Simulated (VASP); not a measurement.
VASP runs on ZnSnP$_{2}$ (space group I-42d) share one base input (PBE GGA, plane waves, VASP's PBE PAW potentials (set 64)) and change the settings named in each case.

**POSCAR**
```
ZnSnP2
1
   -2.8525520000     2.8525520000     5.7199240000
    2.8525520000    -2.8525520000     5.7199240000
    2.8525520000     2.8525520000    -5.7199240000
Zn Sn P
2 2 4
Direct
  0.7500000000   0.2500000000   0.5000000000
  0.0000000000   0.0000000000   0.0000000000
  0.2500000000   0.7500000000   0.5000000000
  0.5000000000   0.5000000000   0.0000000000
  0.3750000000   0.3536200000   0.4786200000
  0.6463800000   0.1250000000   0.0213800000
  0.8750000000   0.8963800000   0.5213800000
  0.1036200000   0.6250000000   0.9786200000
```

INCAR:
```
SYSTEM = ZnSnP2
PREC = Accurate; ENCUT = 300; LREAL = .FALSE.
LASPH = .TRUE.
EDIFF = 1E-6; NELM = 100; ALGO = Normal
LMAXMIX = 4
ISMEAR = 0; SIGMA = 0.01
GGA = PE
ISIF = 2
LWAVE = .FALSE.; LCHARG = .FALSE.
```

### KPOINTS
```
Regular mesh
0
Gamma
4 4 4
0 0 0
```

POTCAR, in this order: Zn Sn_d P (PBE.64 set). Program: vasp_std.

```csv
change,E (eV/atom),P (GPa),largest force (eV/Å),gap on the mesh (eV)
base run,-4.1301,-0.31,0.016,0.69
"GGA removed, POTCAR Zn Sn_d P (LDA.64 set)",-4.7594,-4.75,0.080,0.52
"GGA_COMPAT = .FALSE., LNONCOLLINEAR = .TRUE., LSORBIT = .TRUE., MAGMOM = 0.0 0.0 0.0 0.0 0.0 0.0 0.0 0.0 0.0 0.0 0.0 0.0 0.0 0.0 0.0 0.0 0.0 0.0 0.0 0.0 0.0 0.0 0.0 0.0, program vasp_ncl",[?],[?],[?],[?]
KPOINTS 6×6×6 Γ-centred mesh,-4.1316,-0.29,0.021,0.69
```

**Question.** Fill in the missing entries.

**Answer.** 
- GGA_COMPAT = .FALSE., LNONCOLLINEAR = .TRUE., LSORBIT = .TRUE., MAGMOM = 0.0 0.0 0.0 0.0 0.0 0.0 0.0 0.0 0.0 0.0 0.0 0.0 0.0 0.0 0.0 0.0 0.0 0.0 0.0 0.0 0.0 0.0 0.0 0.0, program vasp_ncl, E (eV/atom): -4.1435
- GGA_COMPAT = .FALSE., LNONCOLLINEAR = .TRUE., LSORBIT = .TRUE., MAGMOM = 0.0 0.0 0.0 0.0 0.0 0.0 0.0 0.0 0.0 0.0 0.0 0.0 0.0 0.0 0.0 0.0 0.0 0.0 0.0 0.0 0.0 0.0 0.0 0.0, program vasp_ncl, P (GPa): -0.33
- GGA_COMPAT = .FALSE., LNONCOLLINEAR = .TRUE., LSORBIT = .TRUE., MAGMOM = 0.0 0.0 0.0 0.0 0.0 0.0 0.0 0.0 0.0 0.0 0.0 0.0 0.0 0.0 0.0 0.0 0.0 0.0 0.0 0.0 0.0 0.0 0.0 0.0, program vasp_ncl, largest force (eV/Å): 0.015
- GGA_COMPAT = .FALSE., LNONCOLLINEAR = .TRUE., LSORBIT = .TRUE., MAGMOM = 0.0 0.0 0.0 0.0 0.0 0.0 0.0 0.0 0.0 0.0 0.0 0.0 0.0 0.0 0.0 0.0 0.0 0.0 0.0 0.0 0.0 0.0 0.0 0.0, program vasp_ncl, gap on the mesh (eV): 0.66

Energies of different potentials or functionals have different zeros.

The structure comes from a computed database's ZnSnP2 entry; how it stands against other phases isn't given here. The cell was not relaxed at this level.
